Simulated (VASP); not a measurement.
Computed with PBE GGA with D3 dispersion (Becke-Johnson damping), VASP's PBE PAW potentials (set 64) (plane waves; VASP 6.6.1).

VASP input:

**POSCAR**
```
InAs
1
    0.0000000000     3.0561740149     3.0561740149
    3.0561740149     0.0000000000     3.0561740149
    3.0561740149     3.0561740149     0.0000000000
As In
1 1
Direct
  0.2500000000   0.2500000000   0.2500000000
  0.0000000000   0.0000000000   0.0000000000
```

### KPOINTS
```
k-points along high-symmetry lines
15
Line-mode
Reciprocal
  0.000000   0.000000   0.000000 ! GAMMA
 -0.500000  -0.500000   0.000000 ! X

 -0.500000  -0.500000   0.000000 ! X
 -0.375000  -0.375000   0.250000 ! U

 -0.375000   0.000000   0.375000 ! K
  0.000000   0.000000   0.000000 ! GAMMA

  0.000000   0.000000   0.000000 ! GAMMA
  0.000000   0.000000   0.500000 ! L

  0.000000   0.000000   0.500000 ! L
 -0.500000  -0.250000   0.250000 ! W

 -0.500000  -0.250000   0.250000 ! W
 -0.500000  -0.500000   0.000000 ! X
```

### INCAR
```
LREAL  =  .FALSE.
LWAVE  =  .FALSE.
LASPH  =  .TRUE.   ! aspherical one-centre terms
PREC  =  Accurate
EDIFF  =  1E-7   ! SCF stop (eV)
ALGO  =  Normal
ICHARG  =  11
ISMEAR  =  0   ! Gaussian
IVDW  =  12
ENCUT  =  400
GGA  =  PE
LMAXMIX  =  4   ! l cut-off of mixed one-centre charges
LORBIT  =  11
SIGMA  =  0.05   ! width (eV)
SYSTEM  =  InAs
LCHARG  =  .FALSE.
NELM  =  100   ! most electronic steps
```

POTCAR, in this order: As In_d (PBE.64 set). Program: vasp_std. Read from the step before: CHGCAR.

The run wrote:

### OSZICAR
```
       N       E                     dE             d eps       ncg     rms          rms(c)
DAV:   1     0.102665406304E+03    0.10267E+03   -0.73805E+03  2368   0.122E+03
DAV:   2     0.107711496029E+01   -0.10159E+03   -0.98692E+02  2465   0.294E+02
DAV:   3    -0.628822185517E+01   -0.73653E+01   -0.72241E+01  3030   0.856E+01
DAV:   4    -0.647571235083E+01   -0.18749E+00   -0.18702E+00  2805   0.154E+01
DAV:   5    -0.648275933677E+01   -0.70470E-02   -0.70466E-02  3258   0.248E+00
DAV:   6    -0.648302621931E+01   -0.26688E-03   -0.26688E-03  3118   0.409E-01
DAV:   7    -0.648303188350E+01   -0.56642E-05   -0.56641E-05  3276   0.607E-02
DAV:   8    -0.648303198050E+01   -0.97004E-07   -0.97041E-07  2808   0.804E-03
   1 F= -.71066066E+01 E0= -.71050525E+01  d E =-.310820E-02
```

### OUTCAR
```
 val. band max:        4.1863735716   @ k =   0.0000   0.0000   0.0000

 cond. band min:       4.4636277400   @ k =   0.0000   0.0000   0.0357



 k-point     1 :       0.0000    0.0000    0.0000
  band No.  band energies     occupation
      1     -10.1416      2.00000
      2     -10.1416      2.00000
      3     -10.1416      2.00000
      4     -10.0286      2.00000
      5     -10.0286      2.00000
      6      -7.4713      2.00000
      7       3.8266      2.00000
      8       4.1864      1.46261
      9       4.1864      1.46261
     10       4.1864      1.46260
     11       8.0795      0.00000
     12       8.0795      0.00000
     13       8.0795      0.00000

 k-point     2 :      -0.0357   -0.0357    0.0000
  band No.  band energies     occupation
      1     -10.1441      2.00000
      2     -10.1407      2.00000
      3     -10.1407      2.00000
      4     -10.0289      2.00000
      5     -10.0283      2.00000
      6      -7.4545      2.00000
      7       3.4536      2.00000
      8       4.1371      1.95551
      9       4.1371      1.95551
     10       4.5601      0.00000
     11       8.0076      0.00000
     12       8.1474      0.00000
     13       8.1474      0.00000

 k-point     3 :      -0.0714   -0.0714    0.0000
  band No.  band energies     occupation
      1     -10.1514      2.00000
      2     -10.1381      2.00000
      3     -10.1381      2.00000
      4     -10.0298      2.00000
      5     -10.0276      2.00000
      6      -7.4042      2.00000
      7       2.9502      2.00000
      8       4.0001      2.00000
      9       4.0001      2.00000
     10       5.0628      0.00000
     11       7.8169      0.00000
     12       8.3403      0.00000
     13       8.3403      0.00000

 k-point     4 :      -0.1071   -0.1071    0.0000
  band No.  band energies     occupation
      1     -10.1629      2.00000
      2     -10.1339      2.00000
      3     -10.1339      2.00000
      4     -10.0314      2.00000
...
```

The density is held fixed in this step, so its total energy and stress have no physical meaning. Unless said otherwise, spin-orbit coupling is left out, though it shifts the bands of the heavy elements here.

The two band edges printed at the top of OUTCAR don't enclose a gap: bands 8 to 10 meet at Γ at 4.1864 eV and are partly filled, so InAs comes out gapless at this level. Real InAs is a semiconductor with a small direct gap, which PBE misses.

The structure comes from a measured InAs entry (F-43m) of the Crystallography Open Database, whose conditions weren't checked. It was relaxed first.
